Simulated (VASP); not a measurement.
Input:

```yaml
crystal:
  lattice:
    - [-2.07937, 2.07937, 4.13320]
    - [2.07937, -2.07937, 4.13320]
    - [2.07937, 2.07937, -4.13320]
  atoms:
    - { symbol: Sn, position: [0.00000, 0.00000, 0.00000] }
    - { symbol: F, position: [0.76904, 0.76904, 0.00000] }
    - { symbol: F, position: [0.23096, 0.23096, 0.00000] }
    - { symbol: F, position: [0.50000, 0.00000, 0.50000] }
    - { symbol: F, position: [0.00000, 0.50000, 0.50000] }
```

Method: PBE GGA, VASP's PBE PAW potentials (set 64) (plane waves; VASP 6.6.1). Settings: 500 eV cut-off, Gaussian smearing of 0.050 eV, potentials Sn_d F.

Without a dispersion term in the relaxation, distances and binding between the weakly bound layers, chains or molecules are unreliable, and so is what depends on them. Unless said otherwise, spin-orbit coupling is left out, though it shifts the bands of the heavy elements here.

What does the run give for the band gap (along the path) with the smallest direct gap where there is one?

```json
{
  "band gap (along the path)": "3.09 eV",
  "smallest direct gap (along the path)": "3.31 eV"
}
```

Only differences to runs with the same potentials and settings are physical.

The structure comes from a computed database's SnF4 entry (I4/mmm); how it stands against other phases isn't given here. It was relaxed first, which changed the volume by +11 %.
